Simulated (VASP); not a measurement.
An input for Quantum ESPRESSO's pw.x (written as the equivalent of a VASP run, and not itself run):

```
&CONTROL
  calculation = 'scf'
  pseudo_dir = './pseudo'
  outdir = './out'
  tprnfor = .true.
  tstress = .true.
/
&SYSTEM
  ibrav = 0
  nat = 2
  ntyp = 2
  ecutwfc = 86
  occupations = 'smearing'
  smearing = 'gaussian'
  degauss = 0.003675
  input_dft = 'pbe'
/
&ELECTRONS
  conv_thr = 7.3e-09
  electron_maxstep = 100
/
ATOMIC_SPECIES
  Ca 40.078 Ca.upf
  Se 78.971 Se.upf
CELL_PARAMETERS angstrom
     0.0000000    2.9820600    2.9820600
     2.9969703    0.0000000    2.9820600
     2.9969703    2.9820600    0.0000000
ATOMIC_POSITIONS crystal
  Ca   0.0000000  0.0000000  0.0000000
  Se   0.5000000  0.5000000  0.5000000
K_POINTS automatic
  8 8 8 0 0 0
```

### Question
Write the VASP files for the same calculation (PBE).

### Answer
This is not unique; one that fits is 
INCAR:
```
! general
SYSTEM  = CaSe
PREC    = Accurate
ENCUT   = 480
LREAL   = .FALSE.
LASPH   = .TRUE.

! electronic loop
EDIFF   = 1E-7
NELM    = 100
ALGO    = Normal
LMAXMIX = 4

! smearing
ISMEAR  = 0
SIGMA   = 0.05

! functional
GGA     = PE

! ions
ISIF    = 2

! output
LWAVE   = .FALSE.
LCHARG  = .FALSE.
```

### POSCAR
```
CaSe
1
    0.0000000000     2.9820600334     2.9820600334
    2.9969703336     0.0000000000     2.9820600334
    2.9969703336     2.9820600334     0.0000000000
Ca Se
1 1
Direct
  0.0000000000   0.0000000000   0.0000000000
  0.5000000000   0.5000000000   0.5000000000
```

**KPOINTS**
```
Automatic mesh
0
Gamma
8 8 8
0 0 0
```

POTCAR, in this order: Ca_sv Se (PBE.64 set). Program: vasp_std.

What does not carry over: the potentials are each code's own (VASP's PAW set, PseudoDojo norm-conserving files in pw.x), so ENCUT and ecutwfc are chosen apart and not converted; conv_thr bounds pw.x's estimated SCF error, while EDIFF bounds the energy change between steps.

The compound is CaSe in the rock salt structure. This cell was strained or had an atom moved on purpose.
